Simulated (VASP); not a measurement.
Input:

```xyz
3
Lattice="4.6014 0.0000 0.0000 -2.3007 3.9849 0.0000 0.0000 0.0000 5.9001" Properties=species:S:1:pos:R:3 pbc="T T T"
Te     1.1544    -0.0300     1.9577
Te    -0.5709     1.0103     3.9085
Te     1.7172     3.0046     0.0338
```

These are PBE GGA, VASP's PBE PAW potentials (set 64) (plane waves; VASP) values and carry that method's errors. Settings: 300 eV cut-off, 7×7×5 Γ-centred mesh, Gaussian smearing of 0.10 eV, potentials Te.

Problem. Predict the energy per atom (σ→0), pressure, largest force.

Solution. 
```json
{
 "energy per atom (σ→0)": "-3.125 eV/atom",
 "pressure": "1.50 GPa",
 "largest_force": "0.623 eV/Å"
}
```

The structure comes from a computed database's Te entry; how it stands against other phases isn't given here. The cell was not relaxed at this level, atoms are displaced from their ideal sites.
